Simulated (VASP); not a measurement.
# 1 units of SrZrO3 (001), ZrO2 faces on Au(100) in VASP, part 2 of 5

How does 1 units of SrZrO3 (001), ZrO2 faces on Au(100) behave as a surface?

VASP 6.6.1; PBE; plane waves and PAW (Au, Zr_sv, O, Sr_sv).

So far. Step 2 (Relaxing the slab): The run used up its steps with a largest force of 0.04 eV/Å at its last finished step, so it is continued.

## 3. Going on with the relaxation

The relaxation goes on from where it stopped.

Contents of INCAR:

```
SYSTEM = SrZr2Au8O5
PREC = Normal
ENCUT = 400
EDIFF = 1E-05
NELM = 120
ISMEAR = -1
SIGMA = 0.1
LREAL = Auto
ALGO = Fast
GGA = PE
NBANDS = 94
LASPH = .TRUE.
LORBIT = 11
LWAVE = .FALSE.
LCHARG = .FALSE.
KPAR = 4
IBRION = 1
NSW = 40
ISIF = 2
EDIFFG = -0.03
POTIM = 0.3
MAXMIX = 40
IDIPOL = 3
LDIPOL = .TRUE.
DIPOL = 0.5 0.5 0.516
```

Contents of POSCAR:

```
SrZr2Au8O5
1.0
    4.1000000000      0.0000000000      0.0000000000
    0.0000000000      4.1000000000      0.0000000000
    0.0000000000      0.0000000000     30.3171054002
Au Zr O Sr
8 2 5 1
Direct
    0.0000000000      0.5000000000      0.2836214796
    0.5000000000      0.0000000000      0.2837889310
    0.0000000000      0.0000000000      0.3527136899
    0.5000000000      0.5000000000      0.3527136899
    0.0000000000      0.5000000000      0.4221568745
    0.5000000000      0.0000000000      0.4235676147
    0.0000000000      0.0000000000      0.4922700258
    0.5000000000      0.5000000000      0.4922700258
    0.5000000000      0.0000000000      0.5761759618
    0.5000000000      0.0000000000      0.7100759417
    0.0000000000      0.0000000000      0.5809312902
    0.5000000000      0.5000000000      0.5809312902
    0.5000000000      0.0000000000      0.6441036082
    0.0000000000      0.0000000000      0.7107983833
    0.5000000000      0.5000000000      0.7107983833
    0.0000000000      0.5000000000      0.6464463963
```

Contents of KPOINTS:

```
Automatic mesh
0
Gamma
8 8 1
0 0 0
```

Potentials, in the order of the species: Au, Zr_sv, O and Sr_sv (PBE family, release 64).

Launch:

```sh
mpirun -np 4 vasp_std
```

The log of the run:

```text
[... set-up lines as in an earlier step ...]
 entering main loop
       N       E                     dE             d eps       ncg     rms          rms(c)
DAV:   1     0.114391231924E+04    0.11439E+04   -0.65014E+04  2956   0.119E+03
DAV:   2    -0.261325974750E+01   -0.11465E+04   -0.10934E+04  3294   0.325E+02
DAV:   3    -0.104610704552E+03   -0.10200E+03   -0.10022E+03  3472   0.904E+01
DAV:   4    -0.111034169461E+03   -0.64235E+01   -0.63829E+01  4480   0.189E+01
DAV:   5    -0.111308354638E+03   -0.27419E+00   -0.27397E+00  4280   0.314E+00    0.464E+01
RMM:   6    -0.957357755220E+02    0.15573E+02   -0.62753E+01  2869   0.208E+01    0.290E+01
RMM:   7    -0.333673244709E+03   -0.23794E+03   -0.10815E+02  3554   0.176E+01    0.806E+01
RMM:   8    -0.946843259796E+02    0.23899E+03   -0.25405E+01  2966   0.112E+01    0.158E+01
RMM:   9    -0.110989436290E+03   -0.16305E+02   -0.13913E+01  3139   0.735E+00    0.328E+01
RMM:  10    -0.963179071668E+02    0.14672E+02   -0.55859E+00  3061   0.559E+00    0.115E+01
RMM:  11    -0.955112954117E+02    0.80661E+00   -0.30338E+00  3065   0.412E+00    0.854E+00
RMM:  12    -0.943000673124E+02    0.12112E+01   -0.65025E-01  3081   0.234E+00    0.608E+00
RMM:  13    -0.937932443761E+02    0.50682E+00   -0.41541E-01  3329   0.165E+00    0.480E+00
RMM:  14    -0.934473520127E+02    0.34589E+00   -0.12027E-01  3664   0.803E-01    0.426E+00
RMM:  15    -0.934560246710E+02   -0.86727E-02   -0.28928E-02  4291   0.356E-01    0.424E+00
RMM:  16    -0.934385374595E+02    0.17487E-01   -0.13448E-02  4130   0.247E-01    0.414E+00
RMM:  17    -0.934985430301E+02   -0.60006E-01   -0.15397E-02  3484   0.379E-01    0.437E+00
RMM:  18    -0.940987962514E+02   -0.60025E+00   -0.52266E-01  4924   0.199E+00    0.681E+00
RMM:  19    -0.928010404592E+02    0.12978E+01   -0.26587E+00  5103   0.447E+00    0.355E+00
RMM:  20    -0.926646050001E+02    0.13644E+00   -0.96644E-01  4966   0.229E+00    0.541E+00
RMM:  21    -0.926576847800E+02    0.69202E-02   -0.57196E-02  4254   0.492E-01    0.535E+00
RMM:  22    -0.927619956620E+02   -0.10431E+00   -0.26729E-01  4874   0.125E+00    0.681E+00
RMM:  23    -0.926106453407E+02    0.15135E+00   -0.15247E-01  4739   0.120E+00    0.443E+00
RMM:  24    -0.926115338461E+02   -0.88851E-03   -0.31523E-02  4214   0.465E-01    0.385E+00
RMM:  25    -0.926019992597E+02    0.95346E-02   -0.11673E-02  3836   0.329E-01    0.333E+00
RMM:  26    -0.925428790888E+02    0.59120E-01   -0.14308E-01  4743   0.115E+00    0.114E+00
RMM:  27    -0.925345250862E+02    0.83540E-02   -0.84455E-02  4666   0.754E-01    0.458E-01
RMM:  29    -0.925142660320E+02    0.13734E-01   -0.42212E-03  3844   0.139E-01    0.325E-01
RMM:  30    -0.925060959403E+02    0.81701E-02   -0.23564E-03  3802   0.111E-01    0.252E-01
RMM:  31    -0.924981986106E+02    0.78973E-02   -0.45584E-03  3882   0.176E-01    0.372E-01
RMM:  32    -0.924925517418E+02    0.56469E-02   -0.55746E-03  3930   0.177E-01    0.595E-01
RMM:  33    -0.924874458977E+02    0.51058E-02   -0.36701E-03  3803   0.175E-01    0.310E-01
RMM:  34    -0.924849720907E+02    0.24738E-02   -0.10975E-03  3851   0.781E-02    0.256E-01
RMM:  35    -0.924817004341E+02    0.32717E-02   -0.13841E-03  4028   0.684E-02    0.238E-01
RMM:  36    -0.924796303555E+02    0.20701E-02   -0.14070E-03  4113   0.777E-02    0.172E-01
RMM:  37    -0.924788776939E+02    0.75266E-03   -0.70739E-04  4110   0.573E-02    0.119E-01
RMM:  38    -0.924787287523E+02    0.14894E-03   -0.25873E-04  3805   0.321E-02    0.105E-01
RMM:  39    -0.924787374398E+02   -0.86875E-05   -0.78313E-05  2783   0.188E-02
   1 F= -.92478737E+02 E0= -.92436621E+02  d E =-.924787E+02
 BRION: g(F)=  0.321E-03 g(S)=  0.000E+00
 bond charge predicted
       N       E                     dE             d eps       ncg     rms          rms(c)
DAV:   1    -0.924787133443E+02    0.15408E-04   -0.44036E-02  3044   0.757E-01    0.115E-01
RMM:   2    -0.924801092149E+02   -0.13959E-02   -0.35951E-03  2880   0.161E-01    0.171E-01
RMM:   3    -0.924802195809E+02   -0.11037E-03   -0.17005E-03  3035   0.125E-01    0.320E-01
RMM:   4    -0.924807198022E+02   -0.50022E-03   -0.14801E-03  2868   0.945E-02    0.186E-01
RMM:   5    -0.924798016166E+02    0.91819E-03   -0.33321E-04  2920   0.553E-02    0.149E-01
RMM:   6    -0.924787616276E+02    0.10400E-02   -0.10001E-03  2972   0.806E-02    0.782E-02
RMM:   7    -0.924787528177E+02    0.88100E-05   -0.19616E-04  3655   0.345E-02    0.626E-02
RMM:   8    -0.924783968375E+02    0.35598E-03   -0.85701E-04  3839   0.544E-02    0.431E-02
WARNING in EDDRMM: call to ZHEGV failed, returncode =   8  4     27
RMM:   9    -0.924784084485E+02   -0.11611E-04   -0.66292E-05  3041   0.208E-02    0.337E-02
RMM:  10    -0.924784246808E+02   -0.16232E-04   -0.21636E-05  2001   0.109E-02    0.375E-02
RMM:  11    -0.924784300049E+02   -0.53242E-05   -0.13381E-05  1874   0.843E-03
   2 F= -.92478430E+02 E0= -.92436094E+02  d E =0.307435E-03
[...]
WARNING in EDDRMM: call to ZHEGV failed, returncode =   6  3     35
[...]
3 F= -.92478594E+02 E0= -.92436309E+02  d E =-.164222E-03
 BRION: g(F)=  0.185E-03 g(S)=  0.000E+00 retain N=  2 mean eig= 0.87
 eig:   0.154  1.595
 bond charge predicted
       N       E                     dE             d eps       ncg     rms          rms(c)
DAV:   1    -0.924787135268E+02   -0.11799E-03   -0.39168E-02  3044   0.673E-01    0.595E-02
RMM:   2    -0.924787492981E+02   -0.35771E-04   -0.74407E-04  2992   0.937E-02    0.547E-02
RMM:   3    -0.924787540344E+02   -0.47363E-05   -0.87083E-05  3094   0.297E-02
   4 F= -.92478754E+02 E0= -.92436523E+02  d E =-.159807E-03
 BRION: g(F)=  0.718E-04 g(S)=  0.000E+00 retain N=  3 mean eig= 1.29
 eig:   0.064  1.903  1.903
 reached required accuracy - stopping structural energy minimisation
```

It took 3 min on 4 MPI ranks of Intel Xeon 6975P-C (Granite Rapids), shared host; peak memory 1.9 GiB; 9.4 min of CPU time.

From OUTCAR (step 3):

```text
 Found     15 irreducible k-points:

   NELECT =     152.0000    total number of electrons

 dipolmoment           0.000000      0.000000     -0.106761 electrons x Angstroem

 E-fermi :   1.2515

 k-point     1 :       0.0000    0.0000    0.0000
  band No.  band energies     occupation
    ...
     72      -0.1081      2.00000
     73       0.1645      1.99996
     74       0.2174      1.99994
     75       0.2174      1.99994
     76       1.0916      1.66395
     77       2.6097      0.00000
     78       3.0337      0.00000
     79       3.0337      0.00000
     80       3.6904      0.00000
     81       3.9605      0.00000
    ...

 k-point     2 :       0.1250    0.0000    0.0000
  band No.  band energies     occupation
    ...
     72      -0.3332      2.00000
     73      -0.1769      2.00000
     74      -0.0818      2.00000
     75       0.1204      1.99998
     76       1.3535      0.53035
     77       2.1734      0.00020
     78       3.0161      0.00000
     79       3.3080      0.00000
     80       3.5771      0.00000
     81       4.0378      0.00000
    ...

  Total       -1.6013960     -1.6013960     -3.3874209      0.0000000      0.0000000      0.0000000
  in kB       -5.0344713     -5.0344713    -10.6493795      0.0000000      0.0000000      0.0000000
  external PRESSURE =      -6.9061073 kB  Pullay stress =       0.0000000 kB

 POSITION                                       TOTAL-FORCE (eV/Angst)
 -----------------------------------------------------------------------------------
      0.00000      2.05000      8.59931         0.000000      0.000000      0.003503
      2.05000      0.00000      8.60431         0.000000      0.000000     -0.002328
      0.00000      0.00000     10.69370         0.000000      0.000000      0.009629
      2.05000      2.05000     10.69370         0.000000      0.000000      0.009629
      0.00000      2.05000     12.79999         0.000000      0.000000      0.010741
      2.05000      0.00000     12.84125         0.000000      0.000000      0.000981
      0.00000      0.00000     14.92360         0.000000      0.000000      0.001946
      2.05000      2.05000     14.92360         0.000000      0.000000      0.001946
      2.05000      0.00000     17.46993         0.000000      0.000000      0.015061
      2.05000      0.00000     21.52611         0.000000      0.000000     -0.021176
      0.00000      0.00000     17.61358         0.000000      0.000000      0.006361
      2.05000      2.05000     17.61358         0.000000      0.000000      0.006361
      2.05000      0.00000     19.52642         0.000000      0.000000      0.009096
      0.00000      0.00000     21.54693         0.000000      0.000000     -0.025636
      2.05000      2.05000     21.54693         0.000000      0.000000     -0.025636
      0.00000      2.05000     19.59832         0.000000      0.000000     -0.000478
 -----------------------------------------------------------------------------------
    total drift:                                0.000000      0.000000      0.005310

  FREE ENERGIE OF THE ION-ELECTRON SYSTEM (eV)
  ---------------------------------------------------
  free  energy   TOTEN  =       -92.4787540344 eV

  energy  without entropy=      -92.3942925487  energy(sigma->0) =      -92.43652329

 reached required accuracy - stopping structural energy minimisation

 vacuum level on the upper side and lower side of the slab         5.042         6.206

 total charge
# of ion       s       p       d       tot
------------------------------------------
    1        0.553   0.222   8.782   9.557
    2        0.553   0.224   8.780   9.557
    3        0.519   0.317   8.767   9.603
    4        0.519   0.317   8.767   9.603
    5        0.518   0.318   8.769   9.605
    6        0.517   0.323   8.760   9.599
    7        0.549   0.270   8.768   9.586
    8        0.549   0.270   8.768   9.586
    9        2.195   6.072   1.453   9.720
   10        2.201   6.072   1.507   9.780
   11        1.597   3.481   0.000   5.078
   12        1.597   3.481   0.000   5.078
   13        1.588   3.514   0.000   5.102
   14        1.592   3.499   0.000   5.091
   15        1.592   3.499   0.000   5.091
   16        1.994   5.773   0.171   7.939
--------------------------------------------------
tot         18.632  37.652  73.293 129.577

[... 8 parts as in an earlier step ...]

[... 6 further parts left out ...]
```

CONTCAR:

```
SrZr2Au8O5
   1.00000000000000
     4.0999999999999996    0.0000000000000000    0.0000000000000000
     0.0000000000000000    4.0999999999999996    0.0000000000000000
     0.0000000000000000    0.0000000000000000   30.3171054001999991
  Au              Zr              O               Sr
     8     2     5     1
Direct
     0.0000000000000000    0.5000000000000000    0.2836454733696830
     0.5000000000000000    0.0000000000000000    0.2838105091015603
     0.0000000000000000    0.0000000000000000    0.3527282401612424
     0.5000000000000000    0.5000000000000000    0.3527282401612424
     0.0000000000000000    0.5000000000000000    0.4222037070292791
     0.5000000000000000    0.0000000000000000    0.4235644323111645
     0.0000000000000000    0.0000000000000000    0.4922502855469729
     0.5000000000000000    0.5000000000000000    0.4922502855469729
     0.5000000000000000    0.0000000000000000    0.5762399667773953
     0.5000000000000000    0.0000000000000000    0.7100317933850869
     0.0000000000000000    0.0000000000000000    0.5809781371660184
     0.5000000000000000    0.5000000000000000    0.5809781371660184
     0.5000000000000000    0.0000000000000000    0.6440726982530868
     0.0000000000000000    0.0000000000000000    0.7107186590989435
     0.5000000000000000    0.5000000000000000    0.7107186590989435
     0.0000000000000000    0.5000000000000000    0.6464443620263837
```

The run keeps the 8 symmetry operations of its start, so it cannot find a distortion of lower symmetry.

No atom moved by 0.005 Å in the relaxation.

This step gave:

```
electronic cycles                               : 58
electrons                                       : 152
free energy (TOTEN)                             : -92.4788 eV
energy at zero smearing                         : -92.4365 eV
Fermi energy                                    : 1.252 eV
labelled metallic, from the levels on this mesh : yes
dipole moment                                   : 0, 0, -0.1068 e·Å
```

The run ended after 4 ionic steps, 0.000 eV below its first step, once the forces on the free atoms met EDIFFG = -0.03.

Only the dipole across the slab is computed (IDIPOL = 3); zeros along the plane are no results.

VASP counts the dipole in electrons times Å, so a positive number points the physical dipole along −c.

(Continued in part 3 of 5.)

[Lines on the potential files, build, host, timing and source positions are cut from VASP's logs without a mark.]

[Logs are printed without paths, hosts, clocks, repeated set-up lines and the standing remarks that a program may print on its own settings, such as how far it seeks lower states.]

[Hosts, paths, dates, database ids (printed as entryN), source tags and the programs' standing remarks are cut or masked in the printed files.]

[In band tables of VASP the shares of atoms and orbitals are scaled to a sum of 1 inside the atoms' spheres.]

[Runs that stopped without an error message from VASP are left out.]
